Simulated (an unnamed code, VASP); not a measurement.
## Cross-check of Co between VASP and the unnamed code

Wanted: the spread between two codes on one cell, functional and k mesh. The structure shown is the end of the VASP relaxation below.

Main program and level: unnamed code; plane waves, with VASP 6.6.1 beside it; single point at PBEsol.

### 1. The starting structure

The cell holds 35 atoms: 35 Co. Its edges and angles: a = 7.359 Å, b = 7.359 Å, c = 7.912 Å, α = 90.0°, β = 90.0°, γ = 120.0°. It derives from Co. Nearest the centre at fractional (0.000, 0.000, 0.000): Co19 at 2.40 Å, Co18 at 2.40 Å, Co22 at 2.40 Å, Co23 at 2.40 Å, Co35 at 2.40 Å, Co34 at 2.40 Å, Co2 at 2.44 Å, Co4 at 2.44 Å.

### 2. VASP: relaxation, PBEsol

This run makes the geometry at which the two programs are then compared.

Lines of VASP's logs that name or quote its potential files are left out.

File INCAR:

```
SYSTEM = Co
PREC = Normal
ENCUT = 300
EDIFF = 1E-05
NELM = 120
ISMEAR = 1
SIGMA = 0.2
LREAL = Auto
ALGO = Fast
GGA = PS
NBANDS = 225
ISPIN = 2
MAGMOM = 2 2 2 2 2 2 2 2 2 2 2 2 2 2 2 2 2 2 2 2 2 2 2 2 2 2 2 2 2 2 2 2 2 2 2
LASPH = .TRUE.
LMAXMIX = 4
LORBIT = 11
LWAVE = .FALSE.
LCHARG = .TRUE.
KPAR = 4
NCORE = 2
IBRION = 2
NSW = 50
ISIF = 2
EDIFFG = -0.03
POTIM = 0.4
MAXMIX = 40
ISYM = 2
```

File POSCAR:

```
Co
1.0
    7.3594550292      0.0000000000      0.0000000000
   -3.6797275146      6.3734750133      0.0000000000
    0.0000000000      0.0000000000      7.9121717626
Co
35
Direct
    0.0000000000      0.0000000000      0.5000000000
    0.0000000000      0.3333333300      0.0000000000
    0.0000000000      0.3333333300      0.5000000000
    0.0000000000      0.6666666700      0.0000000000
    0.0000000000      0.6666666700      0.5000000000
    0.3333333300      0.0000000000      0.0000000000
    0.3333333300      0.0000000000      0.5000000000
    0.3333333300      0.3333333300      0.0000000000
    0.3333333300      0.3333333300      0.5000000000
    0.3333333300      0.6666666700      0.0000000000
    0.3333333300      0.6666666700      0.5000000000
    0.6666666700      0.0000000000      0.0000000000
    0.6666666700      0.0000000000      0.5000000000
    0.6666666700      0.3333333300      0.0000000000
    0.6666666700      0.3333333300      0.5000000000
    0.6666666700      0.6666666700      0.0000000000
    0.6666666700      0.6666666700      0.5000000000
    0.1111111100      0.2222222200      0.2500000000
    0.1111111100      0.2222222200      0.7500000000
    0.1111111100      0.5555555600      0.2500000000
    0.1111111100      0.5555555600      0.7500000000
    0.1111111100      0.8888888900      0.2500000000
    0.1111111100      0.8888888900      0.7500000000
    0.4444444400      0.2222222200      0.2500000000
    0.4444444400      0.2222222200      0.7500000000
    0.4444444400      0.5555555600      0.2500000000
    0.4444444400      0.5555555600      0.7500000000
    0.4444444400      0.8888888900      0.2500000000
    0.4444444400      0.8888888900      0.7500000000
    0.7777777800      0.2222222200      0.2500000000
    0.7777777800      0.2222222200      0.7500000000
    0.7777777800      0.5555555600      0.2500000000
    0.7777777800      0.5555555600      0.7500000000
    0.7777777800      0.8888888900      0.2500000000
    0.7777777800      0.8888888900      0.7500000000
```

File KPOINTS:

```
Automatic mesh
0
Gamma
5 5 4
0 0 0
```

Potentials, in the order of the species: Co (PBE family, release 64).

Run with:

```console
$ mpirun -np 8 vasp_std
```

Numbers of over 12 decimals in the logs are rounded to 6 here.

Output:

```text
[banner, memory and clock lines left out]
running    8 mpi-ranks, on    1 nodes
[...]
|                                                                             |
|               ----> ADVICE to this user running VASP <----                  |
|                                                                             |
|     You enforced a specific xc type in the INCAR file but a different       |
|     [... a line on the potential file left out ...]
|     I HOPE YOU KNOW WHAT YOU ARE DOING!                                     |
|                                                                             |

 LDA part: xc-table for (Slater+PW92), standard interpolation
 POSCAR, INCAR and KPOINTS ok, starting setup
[...]
entering main loop
       N       E                     dE             d eps       ncg     rms          rms(c)
DAV:   1     0.205933110407E+04    0.20593E+04   -0.87007E+04 13516   0.126E+03
DAV:   2    -0.738914174535E+02   -0.21332E+04   -0.19820E+04 13500   0.317E+02
DAV:   3    -0.302292538288E+03   -0.22840E+03   -0.18350E+03 13533   0.131E+02
DAV:   4    -0.310735440874E+03   -0.84429E+01   -0.83196E+01 14270   0.307E+01
[...]
RMM:  24    -0.268987466835E+03   -0.48797E-04   -0.11535E-04 13896   0.301E-02    0.987E-02
RMM:  25    -0.268987432465E+03    0.34370E-04   -0.60805E-05 12573   0.258E-02    0.385E-02
RMM:  26    -0.268987432347E+03    0.11782E-06   -0.24764E-05  8508   0.127E-02
   1 F= -.26898743E+03 E0= -.26899139E+03  d E =-.268987E+03  mag=    55.7369
[... from here on, the cycles between the ionic steps are left out ...]
   2 F= -.26901217E+03 E0= -.26901588E+03  d E =-.247356E-01  mag=    55.7582
   3 F= -.26902541E+03 E0= -.26902877E+03  d E =-.379807E-01  mag=    55.7921
   4 F= -.26902584E+03 E0= -.26902910E+03  d E =-.384116E-01  mag=    55.8049
   5 F= -.26902585E+03 E0= -.26902912E+03  d E =-.384166E-01  mag=    55.8042
   6 F= -.26902691E+03 E0= -.26903008E+03  d E =-.106330E-02  mag=    55.8090
 trial-energy change:   -0.001063  1 .order   -0.001021   -0.001385   -0.000656
 step:   2.0338(harm=  2.4471)  dis= 0.00336  next Energy=  -269.027110 (dE=-0.126E-02)
 reached required accuracy - stopping structural energy minimisation
```

From OUTCAR (step 2):

```text
  Total       -3.9489451     -3.9489451     -4.0794956      0.0000000     -0.0000000      0.0000000
  in kB      -17.0480233    -17.0480233    -17.6116238      0.0000000     -0.0000000      0.0000000
  external PRESSURE =     -17.2358901 kB  Pullay stress =       0.0000000 kB

 POSITION                                       TOTAL-FORCE (eV/Angst)
 -----------------------------------------------------------------------------------
     -3.67973      6.37348      3.95609        -0.000000     -0.000000     -0.000000
     -1.21203      2.11596      0.00000        -0.018643      0.006396     -0.000000
     -1.21676      2.12050      3.95609         0.005861     -0.006079     -0.000000
     -2.45327      4.26584      0.00000        -0.003782     -0.019343     -0.000000
     -2.45170      4.25948      3.95609        -0.002334      0.008115     -0.000000
     -1.24124      6.36515      0.00000         0.014860      0.012947     -0.000000
     -1.23494      6.36697      3.95609        -0.008195     -0.002036     -0.000000
      1.21203      2.11596      0.00000         0.018643      0.006396     -0.000000
      1.21676      2.12050      3.95609        -0.005861     -0.006079     -0.000000
     -0.00000      4.24898      0.00000        -0.000000     -0.000000     -0.000000
     -0.00000      4.24898      3.95609        -0.000000     -0.000000     -0.000000
      1.24124      6.36515      0.00000        -0.014860      0.012947     -0.000000
      1.23494      6.36697      3.95609         0.008195     -0.002036     -0.000000
      3.67973      2.12449      0.00000        -0.000000     -0.000000     -0.000000
[...]
-----------------------------------------------------------------------------------
    total drift:                                0.000084     -0.000048      0.000000

  FREE ENERGIE OF THE ION-ELECTRON SYSTEM (eV)
  ---------------------------------------------------
  free  energy   TOTEN  =      -269.0269122662 eV

  energy  without entropy=     -269.0364216567  energy(sigma->0) =     -269.03008206

 reached required accuracy - stopping structural energy minimisation

 magnetization (x)
# of ion       s       p       d       tot
------------------------------------------
    1       -0.014  -0.049   1.582   1.519
    2       -0.014  -0.045   1.694   1.635
    3       -0.015  -0.048   1.662   1.599
    4       -0.014  -0.045   1.694   1.635
    5       -0.015  -0.048   1.662   1.599
    6       -0.014  -0.045   1.694   1.635
    7       -0.015  -0.048   1.662   1.599
    8       -0.014  -0.045   1.694   1.635
    9       -0.015  -0.048   1.662   1.599
   10       -0.012  -0.046   1.656   1.597
   11       -0.012  -0.050   1.650   1.588
   12       -0.014  -0.045   1.694   1.635
   13       -0.015  -0.048   1.662   1.599
[...]
--------------------------------------------------
tot         -0.498  -1.660  58.198  56.041

[... 1 further part left out ...]
```

The magnetic state follows from one typed start and may not be the lowest. The PAW data sets were made with PBE, which is usual practice but a small mismatch for other functionals.

[end of part 1 of 2]

[Lines on the potential files, build, host, timing and source positions are cut from VASP's logs without a mark.]

[Logs are printed without paths, hosts, clocks, repeated set-up lines and the standing remarks that a program may print on its own settings, such as how far it seeks lower states.]

[Hosts, paths, dates, database ids (printed as entryN), source tags and the programs' standing remarks are cut or masked in the printed files.]
